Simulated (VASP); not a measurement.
# LuSb (F-43m) in VASP: notebook, part 2 of 2

VASP 6.6.1. The steps go on from the part before.

## (3) Single point, r2SCAN

This run uses another cell than the first one, of 39.37 Å³/atom.

File POSCAR:

```
LuSb
1.0
    0.0000000000      3.4020389125      3.4020389125
    3.4020389125      0.0000000000      3.4020389125
    3.4020389125      3.4020389125      0.0000000000
Lu Sb
1 1
Direct
    0.0000000000      0.0000000000      0.0000000000
    0.2500000000      0.2500000000      0.2500000000
```

File INCAR.step1:

```
ALGO = Normal
EDIFF = 1E-5
ENCUT = 660
GGA = PE
GGA_COMPAT = F
ISMEAR = 0
LASPH = T
LCHARG = F
LREAL = F
LWAVE = T
NBANDS = 22
NELM = 120
PREC = Accurate
SIGMA = 0.01
```

File INCAR.step2:

```
ALGO = Normal
EDIFF = 1E-6
ENCUT = 660
GGA_COMPAT = F
ISIF = 2
ISMEAR = 0
ISTART = 1
LASPH = T
LCHARG = F
LMIXTAU = T
LREAL = F
LWAVE = F
METAGGA = R2SCAN
NBANDS = 22
NELM = 120
PREC = Accurate
SIGMA = 0.01
```

File KPOINTS:

```
k-points
0
Gamma
  6 6 6
```

Potentials or basis: VASP PAW PBE potentials, release 64 (Lu, Sb).

Started as:

```sh
$ cat potpaw_PBE.64/Lu/POTCAR potpaw_PBE.64/Sb/POTCAR > POTCAR
$ cp INCAR.step1 INCAR
$ mpirun -np 1 vasp_std > vasp.out
$ cp INCAR.step2 INCAR
$ mpirun -np 1 vasp_std > vasp.out
```

OUTCAR:

```text
EDIFF = 1E-6
   ENCUT = 660
   ISIF = 2
   ISMEAR = 0
   ISTART = 1
   LASPH = T
   LREAL = F
   METAGGA = R2SCAN
   NELM = 120
   PREC = Accurate

 ion  position               nearest neighbor table
   1  0.000  0.000  0.000-   2 2.95   2 2.95   2 2.95   2 2.95
   2  0.250  0.250  0.250-   1 2.95   1 2.95   1 2.95   1 2.95

  LATTYP: Found a face centered cubic cell.
 ALAT       =     6.8040778250

  Lattice vectors:

 A1 = (   0.0000000000,   3.4020389125,   3.4020389125)
 A2 = (   3.4020389125,   0.0000000000,   3.4020389125)
 A3 = (   3.4020389125,   3.4020389125,   0.0000000000)

Analysis of symmetry for initial positions (statically):
=====================================================================
 Subroutine PRICEL returns:
 Original cell was already a primitive cell.

 Routine SETGRP: Setting up the symmetry group for a
 face centered cubic supercell.

 Subroutine GETGRP returns: Found 24 space group operations
 (whereof 24 operations were pure point group operations)
 out of a pool of 48 trial point group operations.

The static configuration has the point symmetry T_d .

Analysis of symmetry for dynamics (positions and initial velocities):
=====================================================================
 Subroutine PRICEL returns:
 Original cell was already a primitive cell.

 Routine SETGRP: Setting up the symmetry group for a
 face centered cubic supercell.

 Subroutine GETGRP returns: Found 24 space group operations
 (whereof 24 operations were pure point group operations)
 out of a pool of 48 trial point group operations.

The dynamic configuration has the point symmetry T_d .

 Subroutine INISYM returns: Found 24 space group operations
 (whereof 24 operations are pure point group operations),
 and found     1 'primitive' translations

----------------------------------------------------------------------------------------

                                     Primitive cell

  volume of cell :      78.7495

  direct lattice vectors                    reciprocal lattice vectors
     0.000000000  3.402038913  3.402038913    -0.146970688  0.146970688  0.146970688
     3.402038913  0.000000000  3.402038913     0.146970688 -0.146970688  0.146970688
     3.402038913  3.402038913  0.000000000     0.146970688  0.146970688 -0.146970688

  length of vectors
     4.811209570  4.811209570  4.811209570     0.254560699  0.254560699  0.254560699

  position of ions in fractional coordinates (direct lattice)
     0.000000000  0.000000000  0.000000000
     0.250000000  0.250000000  0.250000000

  ion indices of the primitive-cell ions
   primitive index   ion index
                 1           1
                 2           2

----------------------------------------------------------------------------------------

 KPOINTS: k-points

Automatic generation of k-mesh.
 Grid dimensions read from file:
 generate k-points for:    6    6    6

 Generating k-lattice:

  Cartesian coordinates                     Fractional coordinates (reciprocal lattice)
    -0.024495115  0.024495115  0.024495115     0.166666667  0.000000000  0.000000000
     0.024495115 -0.024495115  0.024495115     0.000000000  0.166666667  0.000000000
     0.024495115  0.024495115 -0.024495115     0.000000000  0.000000000  0.166666667

  Length of vectors
     0.042426783  0.042426783  0.042426783

  Shift w.r.t. Gamma in fractional coordinates (k-lattice)
     0.000000000  0.000000000  0.000000000

 Subroutine IBZKPT returns following result:
 ===========================================

 Found     16 irreducible k-points:

 Following reciprocal coordinates:
            Coordinates               Weight
  0.000000  0.000000  0.000000      1.000000
  0.166667  0.000000  0.000000      8.000000
  0.333333  0.000000  0.000000      8.000000
  0.500000  0.000000  0.000000      4.000000
  0.166667  0.166667  0.000000      6.000000
  0.333333  0.166667  0.000000     24.000000
[... 8 lines left out ...]
 -0.333333  0.333333  0.166667     24.000000
 -0.333333  0.500000  0.166667     12.000000
   k-points           NKPTS =     16   k-points in BZ     NKDIM =     16   number of bands    NBANDS=     22
   number of dos      NEDOS =    301   number of ions     NIONS =      2
   total plane-waves  NPLWV =  64000
   dimension x,y,z NGX =    40 NGY =   40 NGZ =   40
   dimension x,y,z NGXF=    80 NGYF=   80 NGZF=   80
   ions per type =               1   1
   NGX,Y,Z   is equivalent  to a cutoff of  13.82, 13.82, 13.82 a.u.
   NGXF,Y,Z  is equivalent  to a cutoff of  27.64, 27.64, 27.64 a.u.
 SYSTEM =  unknown system
   PREC   = accura    normal or accurate (medium, high low for compatibility)
   ISTART =      1    job   : 0-new  1-cont  2-samecut
   ICHARG =      0    charge: 1-file 2-atom 10-const
   ISPIN  =      1    spin polarized calculation?
   LNONCOLLINEAR =      F non collinear calculations
   LSORBIT =      F    spin-orbit coupling
   LASPH  =      T    aspherical Exc in radial PAW
   ENCUT  =  660.0 eV  48.51 Ry    6.96 a.u.  10.08 10.08 10.08*2*pi/ulx,y,z
   NELM   =    120;   NELMIN=  2; NELMDL=  0     # of ELM steps
   EDIFF  = 0.1E-05   stopping-criterion for ELM
   LREAL  =      F    real-space projection
   EDIFFG = 0.1E-04   stopping-criterion for IOM
   NSW    =      0    number of steps for IOM
   IBRION =     -1    ionic relax: 0-MD 1-quasi-New 2-CG
   NFREE  =      0    steps in history (QN), initial steepest desc. (CG)
   ISIF   =      2    stress and relaxation
   ISYM   =      2    0-nonsym 1-usesym 2-fastsym
   POTIM  = 0.5000    time-step for ionic-motion
   TEBEG  =    0.0;   TEEND  =   0.0 temperature during run
   PSTRESS=    0.0 pullay stress
   NELECT =      30.0000    total number of electrons
   NUPDOWN=      -1.0000    fix difference up-down
   EMIN   =  10.00;   EMAX   =-10.00  energy-range for DOS
   EFERMI =   0.00;   METHOD = LEGACY
   ISMEAR =     0;   SIGMA  =   0.01  broadening in eV -4-tet -1-fermi 0-gaus
   EFERMI_NEDOS =   21; number of points for ismear=-14 and -15
   IALGO  =     38    algorithm
   IMIX   =      4    mixing-type and parameters
     AMIX     =   0.40;   BMIX     =  1.00
     AMIX_MAG =   1.60;   BMIX_MAG =  1.00
  volume/ion in A,a.u.               =      39.37       265.71
  Fermi-wavevector in a.u.,A,eV,Ry     =   1.186768  2.242667 19.162707  1.408419
  Thomas-Fermi vector in A             =   2.322934
   LORBIT       =      0    0 simple, 1 ext, 2 COOP (PROOUT), +10 PAW based schemes
   METAGGA = R2SCAN    functional components
   LHFCALC =     F    Hartree Fock is set to
   AEXX    =    0.0000 exact exchange contribution
   IVDW    =     0    specifies the selected vdW correction
   LEPSILON=     F    determine dielectric tensor
   LRPA    =     F    only Hartree local field effects (RPA)
 non-spin polarized calculation
 Gauss-broadening in eV      SIGMA  =   0.01
  energy-cutoff  :      660.00
  volume of cell :       78.75
 maximum number of plane-waves:      3071
   NGX = 21   NGY = 21   NGZ = 21

 number of electron      29.9999997 magnetization

 Free energy of the ion-electron system (eV)
  ---------------------------------------------------
  ext. energy  EPLUGINS =         0.00000000
  ---------------------------------------------------
  free energy    TOTEN  =       -65.18670174 eV

  energy without entropy =      -65.18670174  energy(sigma->0) =      -65.18670174

 E-fermi :   1.3387     XC(G=0):  -8.9885

 val. band max:        1.1874811208   @ k =   0.5000   0.5000   0.0000
 cond. band min:       3.0219249972   @ k =   0.5000   0.5000   0.0000
 fundamental gap:      1.8344438764
 Fermi energy:         1.3387130216

 k-point     1 :       0.0000    0.0000    0.0000
  band No.  band energies     occupation
      1     -56.3050      2.00000
      2     -26.2922      2.00000
      3     -26.2922      2.00000
      4     -26.2922      2.00000
      5      -7.2453      2.00000
      6      -3.4400      2.00000
[... 14 lines left out ...]
     21       8.3413      0.00000
     22       9.0388      0.00000

 k-point     2 :       0.1667    0.0000    0.0000
  band No.  band energies     occupation
      1     -56.3049      2.00000
      2     -26.2972      2.00000
      3     -26.2930      2.00000
      4     -26.2929      2.00000
      5      -7.0807      2.00000
      6      -3.4399      2.00000
[... 342 lines left out ...]
 k-point    16 :      -0.3333    0.5000    0.1667
  band No.  band energies     occupation
      1     -56.3046      2.00000
      2     -26.3109      2.00000
      3     -26.3013      2.00000
      4     -26.2995      2.00000
      5      -6.2406      2.00000
      6      -3.4521      2.00000
[... 14 lines left out ...]
     21       9.5805      0.00000
     22       9.6459      0.00000

------------------------ aborting loop because EDIFF is reached ----------------------------------------

  FORCE on cell =-STRESS in cart. coord.  units (eV):
  Direction    XX          YY          ZZ          XY          YZ          ZX
  --------------------------------------------------------------------------------------
  -------------------------------------------------------------------------------------
  Total        0.1247488      0.1247488      0.1247488      0.0000000     -0.0000000      0.0000000
  in kB        2.5380448      2.5380448      2.5380448      0.0000000     -0.0000000      0.0000000
  external PRESSURE =       2.5380448 kB  Pullay stress =       0.0000000 kB

 VOLUME and BASIS-vectors are now :
 -----------------------------------------------------------------------------
  energy-cutoff  :      660.00
  volume of cell :       78.75
      direct lattice vectors                 reciprocal lattice vectors
     0.000000000  3.402038913  3.402038913    -0.146970688  0.146970688  0.146970688
     3.402038913  0.000000000  3.402038913     0.146970688 -0.146970688  0.146970688
     3.402038913  3.402038913  0.000000000     0.146970688  0.146970688 -0.146970688

 POSITION                                       TOTAL-FORCE (eV/Angst)
 -----------------------------------------------------------------------------------
      0.00000      0.00000      0.00000        -0.000000     -0.000000     -0.000000
      1.70102      1.70102      1.70102         0.000000      0.000000      0.000000
 -----------------------------------------------------------------------------------
    total drift:                                0.000000      0.000000      0.000000

  FREE ENERGIE OF THE ION-ELECTRON SYSTEM (eV)
  ---------------------------------------------------
  free  energy   TOTEN  =       -65.1867017411 eV

  energy  without entropy=      -65.1867017411  energy(sigma->0) =      -65.18670174
```

OUTCAR.step1:

```text
EDIFF = 1E-5
   ENCUT = 660
   GGA = PE
   ISMEAR = 0
   LASPH = T
[... 609 lines left out ...]
 -----------------------------------------------------------------------------------
      0.00000      0.00000      0.00000         0.000000     -0.000000     -0.000000
      1.70102      1.70102      1.70102        -0.000000      0.000000      0.000000
 -----------------------------------------------------------------------------------
    total drift:                                0.000000      0.000000      0.000000

  FREE ENERGIE OF THE ION-ELECTRON SYSTEM (eV)
  ---------------------------------------------------
  free  energy   TOTEN  =        -9.6559686875 eV

  energy  without entropy=       -9.6559686875  energy(sigma->0) =       -9.65596869
```

OSZICAR.step1:

```text
N       E                     dE             d eps       ncg     rms          rms(c)
DAV:   1     0.193366172211E+03    0.19337E+03   -0.13496E+04   942   0.437E+03
DAV:   2     0.750887454939E+01   -0.18586E+03   -0.17650E+03   792   0.534E+02
DAV:   3    -0.919584100060E+01   -0.16705E+02   -0.16502E+02   820   0.102E+02
DAV:   4    -0.101431311078E+02   -0.94729E+00   -0.94098E+00  1096   0.213E+01
DAV:   5    -0.101805790790E+02   -0.37448E-01   -0.37426E-01   970   0.356E+00    0.568E+00
DAV:   6    -0.970730451202E+01    0.47327E+00   -0.82332E-01  1192   0.119E+01    0.310E+00
DAV:   7    -0.964889778901E+01    0.58407E-01   -0.35051E-01   982   0.314E+00    0.116E+00
DAV:   8    -0.965497605845E+01   -0.60783E-02   -0.54223E-02  1098   0.249E+00    0.268E-01
DAV:   9    -0.965555908704E+01   -0.58303E-03   -0.19690E-03  1114   0.543E-01    0.138E-01
DAV:  10    -0.965589802836E+01   -0.33894E-03   -0.47117E-04   850   0.198E-01    0.452E-02
DAV:  11    -0.965596493166E+01   -0.66903E-04   -0.18235E-04   832   0.671E-02    0.169E-02
DAV:  12    -0.965596868750E+01   -0.37558E-05   -0.11589E-05   774   0.343E-02
   1 F= -.96559687E+01 E0= -.96559687E+01  d E =-.182765E-87
```

Run time: 2.3 min. Hardware: 1 thread of Intel Xeon (Emerald Rapids), shared host; peak memory 0.29 GiB.

What came out:

```yaml
Free_energy: -65.1867 eV
Pressure: 0.3 GPa
Band_gap_on_the_k_mesh: 1.83 eV
```

Caveat: the structure was generated, so it needn't be the stable form of LuSb; the PAW data sets were made with another functional, which shifts forces and pressure a little; spin-orbit coupling is left out, which moves the levels of the heavy elements.

## (4) Single point, PBE

This run uses another cell than the first one, of 40.08 Å³/atom.

File INCAR:

```
PREC     = Accurate       # precision mode
ENCUT    = 600            # plane-wave cutoff, eV
EDIFF    = 1E-6           # SCF threshold, eV
ISMEAR   = 0              # smearing method
SIGMA    = 0.01           # smearing width, eV
LREAL    = F              # projectors in reciprocal space
LASPH    = T              # aspherical terms in the spheres
NELM     = 120            # most SCF steps
ALGO     = Normal         # electronic algorithm
ISIF     = 2              # what is computed and relaxed
LWAVE    = F              # write WAVECAR
LCHARG   = F              # write CHGCAR
GGA      = PE             # functional
NBANDS   = 22             # bands
GGA_COMPAT= F
```

File KPOINTS:

```
regular mesh
0
Gamma
  6 6 6
```

File POSCAR:

```
LuSb
1.0
    0.0000000000      3.4223054408      3.4223054408
    3.4223054408      0.0000000000      3.4223054408
    3.4223054408      3.4223054408      0.0000000000
Lu Sb
1 1
Direct
    0.0000000000      0.0000000000      0.0000000000
    0.2500000000      0.2500000000      0.2500000000
```

Started as:

```sh
$ cat potpaw_PBE.64/Lu/POTCAR potpaw_PBE.64/Sb/POTCAR > POTCAR
$ mpirun -np 1 vasp_std > vasp.out
```

Wall time 46 s (1 thread of Intel Xeon (Emerald Rapids), shared host); peak memory 0.26 GiB.

It converged, with:

```yaml
Free_energy: -9.6604 eV
Pressure: 0.1 GPa
Band_gap_on_the_k_mesh: 1.56 eV
```

Levels at points of the mesh, in eV from the valence-band top:
| k point | band 13 | band 14 | band 15 | band 16 | band 17 | band 18 |
| --- | --- | --- | --- | --- | --- | --- |
| (0.00, 0.00, 0.00) | -0.37 | -0.37 | -0.37 | 2.74 | 3.16 | 3.16 |
| (0.50, 0.00, 0.00) | -2.06 | -0.18 | -0.18 | 2.79 | 3.40 | 3.40 |
| (0.50, 0.50, 0.00) | -2.20 | 0.00 | 0.00 | 1.56 | 2.43 | 3.84 |

Caveat: the structure was generated, so it needn't be the stable form of LuSb; spin-orbit coupling is left out, which moves the levels of the heavy elements.

## (5) The runs side by side

| level | cell | cutoff (eV) | gap on the mesh (eV) | pressure (GPa) |
| --- | --- | --- | --- | --- |
| r2SCAN | a = 4.859 Å, angles 60.0°, 2 atoms | 660 | 1.87 | -1.0 |
| r2SCAN | a = 4.811 Å, angles 60.0°, 2 atoms | 660 | 1.83 | 0.3 |
| PBE | a = 4.840 Å, angles 60.0°, 2 atoms | 600 | 1.56 | 0.1 |

Alike in all rows: task single point; potentials or basis VASP PAW PBE potentials, release 64 (Lu, Sb); no spin polarisation; k mesh 6 × 6 × 6; smearing gaussian 0.01 eV.

Caveats: the structure was generated, so it needn't be the stable form of LuSb; spin-orbit coupling is left out, which moves the levels of the heavy elements; the PAW data sets were made with another functional, which shifts forces and pressure a little (at least some runs).

Absolute energies hang on the potentials; compare differences alone.
